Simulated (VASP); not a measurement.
Input:

```
HgSe
1.0
    0.00000     3.12214     3.12214
    3.12214     0.00000     3.12214
    3.12214     3.12214     0.00000
Hg Se
1 1
Direct
  0.00000   0.00000   0.00000
  0.25000   0.25000   0.25000
```

These are PBE GGA with D4 dispersion, VASP's PBE PAW potentials (set 64) (plane waves; VASP) values and carry that method's errors. Numerical set-up: 520 eV cut-off, 10×10×10 Γ-centred mesh, first-order Methfessel-Paxton smearing of 0.10 eV, potentials Hg Se.

**Question.** Give the stress tensor in GPa (positive for a compressed cell).

**Answer.** 
```
-1.35   0.00   0.00
 0.00  -1.35   0.00
 0.00   0.00  -1.35
```
The pressure is its mean diagonal, -1.35 GPa.

The compound is HgSe in the zinc blende structure. This cell is one point of a volume scan, at 1.03 of the reference volume.
